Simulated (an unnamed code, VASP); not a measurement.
# As (black arsenene monolayer): VASP beside the unnamed code

Aim: how closely do two programs agree when they are given the same cell, functional and k mesh? The cell is taken from a series of runs on this material, whose earlier steps may have relaxed, scaled, displaced or heated it; both programs get it as it stands.

Method: plane waves, with VASP 6.6.1 beside it; PBE with D3(BJ), in the unnamed code.

## 1. Set-up

The cell holds 4 atoms: 4 As. Cell: a = 4.512 Å, b = 3.698 Å, c = 20.405 Å, α = 90.0°, β = 90.0°, γ = 90.0°. Vacuum lies along c.

Structure file:

```xyz
4
Lattice="4.5119 0.0000 0.0000 0.0000 3.6982 0.0000 0.0000 0.0000 20.4052" Properties=species:S:1:pos:R:3
As    0.2833    0.0000    9.0000
As    1.9730    1.8491    9.0000
As    4.2286    0.0000   11.4052
As    2.5389    1.8491   11.4051
```

## 2. VASP: single point, PBE with D3(BJ)

With cell and atoms fixed, the geometry can't cause a difference; cores, projectors, grids and the points listed under the comparison can.

Lines of VASP's logs that name or quote its potential files are left out.

The input, INCAR:

```
SYSTEM = As
PREC = Accurate
ENCUT = 400
EDIFF = 1E-06
NELM = 120
ISMEAR = -1
SIGMA = 0.02585
LREAL = .FALSE.
ALGO = Normal
GGA = PE
IVDW = 12
NBANDS = 16
LORBIT = 11
LWAVE = .FALSE.
LCHARG = .FALSE.
ISIF = 2
LDIPOL = .TRUE.
IDIPOL = 3
DIPOL = 0.5 0.5 0.5
LVHAR = .TRUE.
LASPH = .TRUE.
GGA_COMPAT = .FALSE.
EFERMI = MIDGAP
NELMDL = -8
```

The input, POSCAR:

```
As
1.0
    4.5118682076      0.0000000000      0.0000000000
    0.0000000000      3.6982364802      0.0000000000
    0.0000000000      0.0000000000     20.4051528433
As
4
Direct
    0.0627911380      0.0000000000      0.4410650618
    0.4372944687      0.5000000000      0.4410657430
    0.9372088620      0.0000000000      0.5589349382
    0.5627055313      0.5000000000      0.5589342570
```

The input, KPOINTS:

```
Automatic mesh
0
Gamma
10 12 1
0 0 0
```

PAW data sets: As (PBE family, release 64).

On the command line:

```console
$ mpirun -np 1 vasp_std
```

Numbers of over 12 decimals in the logs are rounded to 6 here.

The log of the run:

```text
[banner, memory and clock lines left out]
running    1 mpi-ranks, on    1 nodes
 distrk:  each k-point on    1 cores,    1 groups
 distr:  one band on    1 cores,    1 groups

 POSCAR found type information on POSCAR As
 POSCAR found :  1 types and       4 ions
 LDA part: xc-table for (Slater+PW92), standard interpolation
 POSCAR, INCAR and KPOINTS ok, starting setup
 FFT: planning ... GRIDC
 FFT: planning ... GRID_SOFT
 FFT: planning ... GRID
 WAVECAR not read
 entering main loop
       N       E                     dE             d eps       ncg     rms          rms(c)
DAV:   1     0.118058015057E+03    0.11806E+03   -0.54243E+03  1344   0.706E+02
DAV:   2    -0.510646671142E+01   -0.12316E+03   -0.11769E+03  2112   0.138E+02
DAV:   3    -0.183248753623E+02   -0.13218E+02   -0.13170E+02  1840   0.550E+01
DAV:   4    -0.186057464153E+02   -0.28087E+00   -0.28028E+00  1832   0.967E+00
DAV:   5    -0.186108192053E+02   -0.50728E-02   -0.50702E-02  1776   0.115E+00
DAV:   6    -0.186109761372E+02   -0.15693E-03   -0.15692E-03  1864   0.190E-01
DAV:   7    -0.186109800113E+02   -0.38741E-05   -0.38739E-05  1864   0.257E-02
DAV:   8    -0.186109801878E+02   -0.17649E-06   -0.17653E-06  1592   0.512E-03    0.475E+00
DAV:   9    -0.185427458224E+02    0.68234E-01   -0.32464E-02  1552   0.932E-01    0.285E+00
DAV:  10    -0.184946840107E+02    0.48062E-01   -0.78386E-02  1688   0.144E+00    0.178E-01
DAV:  11    -0.184921425962E+02    0.25414E-02   -0.41812E-03  1776   0.334E-01    0.750E-02
DAV:  12    -0.184904238288E+02    0.17188E-02   -0.13544E-03  1768   0.166E-01    0.414E-02
DAV:  13    -0.184905689288E+02   -0.14510E-03   -0.26867E-04  1560   0.746E-02    0.203E-02
DAV:  14    -0.184909813268E+02   -0.41240E-03   -0.27392E-04  1600   0.651E-02    0.149E-02
DAV:  15    -0.184915613382E+02   -0.58001E-03   -0.70311E-05  1472   0.449E-02    0.580E-03
DAV:  16    -0.184918049952E+02   -0.24366E-03   -0.11705E-05  1656   0.182E-02    0.319E-03
DAV:  17    -0.184919306508E+02   -0.12566E-03   -0.50620E-06  1496   0.796E-03    0.151E-03
DAV:  18    -0.184919600698E+02   -0.29419E-04   -0.34828E-06  1456   0.595E-03    0.715E-04
DAV:  19    -0.184919715709E+02   -0.11501E-04   -0.38259E-07  1288   0.195E-03    0.549E-04
DAV:  20    -0.184919892734E+02   -0.17703E-04   -0.16077E-06  1432   0.324E-03    0.538E-04
DAV:  21    -0.184919961046E+02   -0.68312E-05   -0.25717E-07  1296   0.150E-03    0.170E-04
DAV:  22    -0.184919972103E+02   -0.11057E-05   -0.17745E-08  1192   0.479E-04    0.113E-04
DAV:  23    -0.184919978230E+02   -0.61272E-06   -0.16161E-08  1096   0.390E-04
   1 F= -.19521546E+02 E0= -.19521545E+02  d E =-.125025E-05
```

From OUTCAR (step 2):

```text
ion  position               nearest neighbor table
   1  0.063  0.000  0.441-   3 2.47   2 2.50   2 2.50
   2  0.437  0.500  0.441-   4 2.47   1 2.50   1 2.50
   3  0.937  0.000  0.559-   1 2.47   4 2.50   4 2.50
   4  0.563  0.500  0.559-   2 2.47   3 2.50   3 2.50

  LATTYP: Found a simple orthorhombic cell.
 ALAT       =     3.6982364802
 B/A-ratio  =     1.2200053273
 C/A-ratio  =     5.5175359803

 Subroutine GETGRP returns: Found  4 space group operations
 (whereof  4 operations were pure point group operations)

The static configuration has the point symmetry C_2h.

 Found     42 irreducible k-points:

   k-points           NKPTS =     42   k-points in BZ     NKDIM =     42   number of bands    NBANDS=     16

   dimension x,y,z NGX =    30 NGY =   24 NGZ =  140
   dimension x,y,z NGXF=    60 NGYF=   48 NGZF=  280

   ENCUT  =  400.0 eV  29.40 Ry    5.42 a.u.   7.36  6.03 33.28*2*pi/ulx,y,z

   NELECT =      20.0000    total number of electrons

 k-points in reciprocal lattice and weights: Automatic mesh
   0.00000000  0.00000000  0.00000000       0.008
   0.10000000  0.00000000  0.00000000       0.017
   0.20000000  0.00000000  0.00000000       0.017
   0.30000000  0.00000000  0.00000000       0.017
   0.40000000  0.00000000  0.00000000       0.017
   0.50000000  0.00000000  0.00000000       0.008
   0.00000000  0.08333333  0.00000000       0.017
   0.10000000  0.08333333  0.00000000       0.033
   0.20000000  0.08333333  0.00000000       0.033
[...]
0.40000000  0.50000000  0.00000000       0.017
   0.50000000  0.50000000  0.00000000       0.008

 dipolmoment           0.000000      0.000000     -0.000000 electrons x Angstroem

 average (electrostatic) potential at core
       1 -56.9099       2 -56.9101       3 -56.9099       4 -56.9101

 E-fermi :  -1.6740

 k-point     1 :       0.0000    0.0000    0.0000
  band No.  band energies     occupation
    ...
      6      -6.0021      2.00000
      7      -5.0767      2.00000
      8      -3.8684      2.00000
      9      -3.4088      2.00000
     10      -2.1440      2.00000
     11      -1.4405      0.00024
     12      -0.0402      0.00000
     13       0.5381      0.00000
     14       1.2596      0.00000
     15       1.9064      0.00000
    ...

 k-point     2 :       0.1000    0.0000    0.0000
  band No.  band energies     occupation
    ...
      6      -5.7887      2.00000
      7      -5.0216      2.00000
      8      -3.6239      2.00000
      9      -3.4025      2.00000
     10      -2.4509      2.00000
     11      -1.2162      0.00000
     12       0.0391      0.00000
     13       0.3509      0.00000
     14       1.0882      0.00000
     15       1.9780      0.00000
    ...

 k-point     3 :       0.2000    0.0000    0.0000
  band No.  band energies     occupation
    ...
      6      -5.2312      2.00000
      7      -4.8601      2.00000
      8      -3.4037      2.00000
      9      -3.0212      2.00000
     10      -3.0024      2.00000
     11      -0.8540      0.00000
     12      -0.1751      0.00000
     13       0.2326      0.00000
     14       0.7185      0.00000
     15       2.1915      0.00000
    ...

 Edisp (eV)   -1.02955

  Total       0.11163     0.16729     0.16447     0.00000     0.00000     0.00311
  in kB       0.52531     0.78722     0.77395     0.00000     0.00000     0.01464
  external pressure =        0.70 kB  Pullay stress =        0.00 kB

  energy-cutoff  :      400.00
  volume of cell :      340.48
      direct lattice vectors                 reciprocal lattice vectors
     4.511868208  0.000000000  0.000000000     0.221637680  0.000000000  0.000000000
     0.000000000  3.698236480  0.000000000     0.000000000  0.270399150  0.000000000
     0.000000000  0.000000000 20.405152843     0.000000000  0.000000000  0.049007229

 POSITION                                       TOTAL-FORCE (eV/Angst)
 -----------------------------------------------------------------------------------
      0.28331      0.00000      9.00000        -0.037042      0.000000     -0.037969
      1.97302      1.84912      9.00001         0.035747      0.000000     -0.038017
      4.22856      0.00000     11.40515         0.037042      0.000000      0.037969
      2.53885      1.84912     11.40514        -0.035747      0.000000      0.038017
 -----------------------------------------------------------------------------------
    total drift:                                0.000000      0.000000     -0.000000

  FREE ENERGIE OF THE ION-ELECTRON SYSTEM (eV)
  ---------------------------------------------------
  free  energy   TOTEN  =       -19.5215460152 eV

  energy  without entropy=      -19.5215447649  energy(sigma->0) =      -19.52154539

 vacuum level on the upper side and lower side of the slab         2.375         2.375

 total charge
# of ion       s       p       d       tot
------------------------------------------
    1        1.291   1.380   0.044   2.716
    2        1.291   1.380   0.044   2.716
    3        1.291   1.380   0.044   2.716
    4        1.291   1.380   0.044   2.716
--------------------------------------------------
tot          5.165   5.522   0.177  10.864

[... 3 further parts left out ...]
```

## 3. The unnamed code: single point, PBE with D3(BJ)

The unnamed code runs on its PAW soft_1 files.

The same cell, functional, mesh and smearing now go to the unnamed code, which takes its cutoff from its data sets.

The input, input.yaml:

```yaml
crystal:
  lattice:
    - [4.5118682076, 0.0, 0.0]
    - [0.0, 3.6982364802, 0.0]
    - [0.0, 0.0, 20.4051528433]
  atoms:
    - { symbol: As, position: [0.062791138, 0.0, 0.4410650618] }
    - { symbol: As, position: [0.4372944687, 0.5, 0.441065743] }
    - { symbol: As, position: [0.937208862, 0.0, 0.5589349382] }
    - { symbol: As, position: [0.5627055313, 0.5, 0.558934257] }
kpoints:
  mp_grid: { grid: [10, 12, 1] }
  band_path:
    path:
      - [0, 0, 0]
      - [0.5, 0, 0]
      - [0.5, 0.5, 0]
      - [0, 0, 0]
      - [0, 0.5, 0]
      - [0.5, 0.5, 0]
    npoints: 16
hamiltonian:
  xc: pbe
  dispersion: d3bj
  pseudopotentials: { kind: paw, paw: { folder: soft_1 } }
scf:
  occupations: { method: fermi_dirac, width: 0.02585 }
  convergence: { dr2_threshold: 1.0e-10 }
efield:
  axis: 3
  dipole_correction: true
  ramp_position: 0.97
  ramp_width: 0.06
  amplitude: 0
output:
  dos: { projected: true, e_range: [-6, 5] }
  write_potential: true
  write_density: true
  volumetric_format: npy
  elf: true
```

On the command line:

```console
$ dft run input.yaml --threads 2 --pin off --max-ram 3072MiB --backend cpu --events-out ev --progress --plain --runs-dir out
```

The log of the run:

```text
Engine: dft, aarch64-unknown-linux-gnu
Pseudopotentials: kind: paw
Pseudopotential: As, paw, valence charge 15, recommended cutoff 420 eV (normal), soft_1/As.paw
Functional definition: PBE
  parameter kappa = 0.804
  parameter beta = 0.066725
  exchange = pbe_x(kappa = kappa, mu = beta*pi^2/3)
  correlation = pbe_c(beta = beta)
Crystal: 4 atoms, lattice volume = 340.479 Å³
Basis set: ecut = 420 eV, 6655 PW (Γ)
Bands: 36, of which v1, the nominal top of the filled ones, is band 30 counted from 1 (29 counted from 0)
Symmetry: 2 space group operations
k-points: 42 of 120 (time reversal used)
Non-local potential: As, projectors of the file, l = 0: 2, l = 1: 2, l = 2: 3, l = 3: 1
PAW form: soft (Blöchl's): semilocal exchange-correlation on the pseudo side does not see the compensation charge
PAW one-centre angular grid: As, 590 points (default); XC on 64 Gauss nodes
Initial density: superposition of atomic densities (neutral atoms: chi_scale 0, normalization atom)
Initial wavefunctions: pseudopotential atomic-orbital guess
Functional: x = pbe(κ = 0.804, μ = 0.219515), c = pbe(β = 0.066725)
iter 1 solved again at ethr=9.23e-4 eV; its pass at ethr=3.10e-3 eV (dr2=5.54e-1 eV) is discarded
SCF iter   1: F=—  HF=-19425.504088 eV  |F-HF|=—  |Δ(HF+E_count)|=         —  Δρ=1.42e-2  dr2=5.57e-1  ethr=9.23e-4  p=0.000 e·Å  D=1.70e-14 V/Å  ΔV_dip=-0.00 eV  dr2_dipole=9.30e-14  V_vac-E_F(+/−)=5.01/5.01 eV  ⟨swp⟩=1.0  Hψ=8454  notcnv=0
efield: sawtooth ramp at fractional position 0.9700 (set: `efield.ramp_position`, or a place that a band, a saddle search or an elastic batch's reference lends), width 0.0600; the density the first Hamiltonian is built on has a dipole p = 0.000 e·Å; the dipole correction subtracts the counter field D = 1.70e-14 V/Å, which shifts the + side's vacuum level by -0.00 eV against the − side's; the planar-averaged density in the ramp window peaks in size at 8.2e-7 e/Å³
preconditioner: auto → Resta (q_TF=auto, 2.043 Å⁻¹)  ε∞=2.0  [insulator: Δε(μ)=0.689 eV  Ē_g=9.014 eV  σ=0.026 eV  W_gap=1.00  n_scr=44 (ndim 8)  ℏωp=9.0 eV  f_vac=0.683  D(μ)=0.00/eV (n_scr^D=0)  ε∞_Penn≈2.0  vacuum switching on, ρ_ref=5.9e-3 e/Å³]
SCF iter   2: F=—  HF=-19425.437067 eV  |F-HF|=—  |Δ(HF+E_count)|=   6.70e-2  Δρ=7.65e-3  dr2=1.57e-1  ethr=9.23e-4  p=0.000 e·Å  D=8.88e-8 V/Å  ΔV_dip=-0.00 eV  dr2_dipole=2.56e-13  V_vac-E_F(+/−)=4.55/4.55 eV  ⟨swp⟩=3.0  Hψ=2025  notcnv=0  defer=3
SCF iter   3: F=—  HF=-19425.419239 eV  |F-HF|=—  |Δ(HF+E_count)|=   1.78e-2  Δρ=7.13e-4  dr2=1.39e-3  ethr=2.62e-4  p=0.000 e·Å  D=4.17e-7 V/Å  ΔV_dip=-0.00 eV  dr2_dipole=3.72e-10  V_vac-E_F(+/−)=4.10/4.10 eV  ⟨swp⟩=3.4  Hψ=2382  notcnv=0  defer=10
SCF iter   4: F=—  HF=-19425.419349 eV  |F-HF|=—  |Δ(HF+E_count)|=   1.10e-4  Δρ=3.62e-4  dr2=2.97e-4  ethr=2.31e-6  p=-0.000 e·Å  D=-5.61e-6 V/Å  ΔV_dip=0.00 eV  dr2_dipole=2.95e-9  V_vac-E_F(+/−)=4.06/4.05 eV  ⟨swp⟩=2.2  Hψ=3036  notcnv=0  defer=13
SCF iter   5: F=—  HF=-19425.419463 eV  |F-HF|=—  |Δ(HF+E_count)|=   1.13e-4  Δρ=7.09e-5  dr2=2.71e-5  ethr=4.96e-7  p=0.000 e·Å  D=2.72e-5 V/Å  ΔV_dip=-0.00 eV  dr2_dipole=7.63e-8  V_vac-E_F(+/−)=4.05/4.05 eV  ⟨swp⟩=2.0  Hψ=2758  notcnv=0  defer=13
SCF iter   6: F=—  HF=-19425.419463 eV  |F-HF|=—  |Δ(HF+E_count)|=   5.88e-8  Δρ=2.31e-5  dr2=4.20e-6  ethr=4.51e-8  p=-0.000 e·Å  D=-5.92e-5 V/Å  ΔV_dip=0.00 eV  dr2_dipole=3.68e-7  V_vac-E_F(+/−)=4.05/4.05 eV  ⟨swp⟩=3.0  Hψ=2779  notcnv=0  defer=13
SCF iter   7: F=—  HF=-19425.419460 eV  |F-HF|=—  |Δ(HF+E_count)|=   2.38e-6  Δρ=1.76e-5  dr2=1.13e-5  ethr=7.00e-9  p=0.000 e·Å  D=1.72e-4 V/Å  ΔV_dip=-0.00 eV  dr2_dipole=3.06e-6  V_vac-E_F(+/−)=4.04/4.05 eV  ⟨swp⟩=2.0  Hψ=1766  notcnv=0  defer=13  recentre
SCF iter   8: F=—  HF=-19425.419459 eV  |F-HF|=—  |Δ(HF+E_count)|=   1.32e-6  Δρ=8.13e-6  dr2=7.99e-7  ethr=7.00e-9  p=-0.000 e·Å  D=-4.12e-5 V/Å  ΔV_dip=0.00 eV  dr2_dipole=1.76e-7  V_vac-E_F(+/−)=4.04/4.04 eV  ⟨swp⟩=2.0  Hψ=1695  notcnv=0  defer=13
SCF iter   9: F=—  HF=-19425.419459 eV  |F-HF|=—  |Δ(HF+E_count)|=   4.07e-9  Δρ=1.80e-6  dr2=1.35e-8  ethr=1.33e-9  p=-0.000 e·Å  D=-4.29e-6 V/Å  ΔV_dip=0.00 eV  dr2_dipole=1.75e-9  V_vac-E_F(+/−)=4.04/4.04 eV  ⟨swp⟩=2.0  Hψ=1722  notcnv=0  defer=13
SCF iter  10: F=—  HF=-19425.419459 eV  |F-HF|=—  |Δ(HF+E_count)|=   8.57e-9  Δρ=3.30e-7  dr2=3.52e-10  ethr=2.26e-11  p=-0.000 e·Å  D=-2.85e-7 V/Å  ΔV_dip=0.00 eV  dr2_dipole=1.50e-11  V_vac-E_F(+/−)=4.04/4.04 eV  ⟨swp⟩=2.0  Hψ=1918  notcnv=0  defer=13
SCF iter  11: F=-19425.419459 eV  HF=-19425.419459 eV  |F-HF|=7.28e-12  |Δ(HF+E_count)|=  3.20e-10  Δρ=8.36e-8  dr2=2.58e-11  ethr=1.00e-12  p=-0.000 e·Å  D=-4.24e-8 V/Å  ΔV_dip=0.00 eV  dr2_dipole=3.15e-13  V_vac-E_F(+/−)=4.04/4.04 eV  ⟨swp⟩=4.8  Hψ=4478  notcnv=0
the search or the solves at the SCF's close seem to have found levels that the self-consistency loop had missed (the run counts 1). By its estimate they hold under 1e-12 electrons; where the run keeps them, the occupations were computed again with them
SCF 1 converged in 11 iterations: F = -19425.419459 eV  dr2 = 2.58e-11
  greatest PAW one-centre occupation: 0.999 electrons in one spin orbital (limit 2), on the As atom at site 1 (counted from 0), in its partial waves of l = 2
NSCF: frozen V_eff on 81 k-points
efield: sawtooth ramp at fractional position 0.9700 (kept from the solve that this one continues, or follows in the run), width 0.0600; the density the first Hamiltonian is built on has a dipole p = -0.000 e·Å; the dipole correction subtracts the counter field D = -4.24e-8 V/Å, which shifts the + side's vacuum level by +0.00 eV against the − side's; the planar-averaged density in the ramp window peaks in size at 8.3e-7 e/Å³
WARN: The output density's exchange-correlation potential varies sharply where the density is thin. Do not read a vacuum level from v_tot or v_xc, or from such a field of the output density. On a cell that repeats whose density bears no net charge and no dipole along the vacuum's axis use v_es (v_loc + v_h of the components); under efield.dipole_correction with no amplitude use v_es + v_field, which holds any externa [...]
SCF converged after 11 iterations
Free energy (F): -19425.419459 eV
Harris-Foulkes:  -19425.419459 eV  (|F-HF|=7.28e-12)
Internal energy: -19425.419458 eV  (E = F + TS)
E sigma→0 (E₀):  -19425.419459 eV
Entropy (-TS):   -0.000001 eV (-0.000 meV/atom)
Fermi energy:    -0.467031 eV
Dipole field:    D = -0.000001 V/Å  (p = -0.000001 e·Å, saw-weighted, corrected)
Work function:   Φ+ = 4.0428 eV   Φ− = 4.0428 eV
Levels:          The Fermi level and band energies are counted from a zero that moves with the ramp; work functions are not
--- Per-component energies (eV) ---
  E_band       = -1596.203866
  E_kinetic    = 385.721239
  E_local      = -48626.039486  (includes V_loc(G=0)·N_el)
  E_nonlocal   = -1571.752901
  E_hartree    = 24478.786187
  E_xc         = -279.769060
  E_vxc        = -292.267630  (∫ρ·V_xc dr)
  E_paw        = -8053.732070  (= ΣΔE_a)
  E_vpaw       = -449.437484  (= ΣTr[D̂ρ^β])
  E_aug_tail   = -0.000020  (compensation charges beyond the density's cutoff)
  E_efield     = 0.000000  (sawtooth field / dipole correction)
  E_vefield    = 0.000000  (∫n·V_field dr)
  E_ewald      = 14242.396293
  E_disp       = -1.029641  (pairwise vdW)
  E_smearing   = -0.000001  (= −TS)
  E_closure    = -0.000000  (closes the sum)
  Σ components = -19425.419459   (vs F -19425.419459, Δ=0.00e0)
--- Band table (eV; the first three rows and the last of 42) ---
  k-point 0: bands = [... 26 lower, -3.8575, -2.6666, -2.1948, -0.9490, -0.2335, 1.1895, 1.7628, 2.4672, ... 2 higher]
  k-point 1: bands = [... 26 lower, -4.0624, -2.6190, -2.4078, -1.0107, -0.1677, 1.6492, 2.0427, 2.0616, ... 2 higher]
  k-point 2: bands = [... 26 lower, -4.4387, -2.7648, -2.4943, -1.2049, 0.0273, 1.2128, 2.2471, 2.6865, ... 2 higher]
  k-point 41: bands = [... 26 lower, -4.9201, -4.9196, -2.4956, -2.4946, 1.7568, 1.7582, 3.8742, 3.8744, ... 2 higher]
```

The job ended after 47 s (2 threads of Arm Neoverse V1, shared host; peak memory 0.9 GiB).

In the SCF lines HF is the Harris–Foulkes energy and dr2 the Hartree energy of the density residual, in eV; the loop may stop once dr2 is under the threshold and the program's other checks hold. Hψ counts applications of the Hamiltonian.

## 4. Differences

Known differences besides the potentials themselves: the data sets hold 60 valence electrons in the unnamed code (on its PAW soft_1 files) and 20 in VASP; the cutoff is 420 eV in the unnamed code and 400 eV in VASP. Total energies have different zeros and are not compared.

Both answers:

| quantity | unnamed code | VASP | difference |
| --- | --- | --- | --- |
| gap on the k mesh (eV) | 0.481 | 0.481 | 0.000 |

A gap on the mesh is an upper bound, since the band edges may lie between its points. Where the cell holds vacuum, a pressure given here is an average over it and none of the material.

## 5. Results

```yaml
difference_in_gap_on_the_k_mesh_single_point_pbe_with_d3_bj: 1.1e-4 eV
```

What this shows: The difference in gap on the k mesh is 1.1e-4 eV (single point, PBE with D3(BJ)), within the 0.08 eV picked in this series as the mark of a large difference. The data sets hold unlike numbers of valence electrons (60 in the unnamed code and 20 in VASP), so part of the differences may come from the potentials. How closely two codes agree says nothing of how well the functional describes the real material.

[Lines on the potential files, build, host, timing and source positions are cut from VASP's logs without a mark.]

[Logs are printed without paths, hosts, clocks, repeated set-up lines and the standing remarks that a program may print on its own settings, such as how far it seeks lower states.]

[Hosts, paths, dates, database ids (printed as entryN), source tags and the programs' standing remarks are cut or masked in the printed files.]

[VASP runs that did not converge can be left out without a line of their own.]
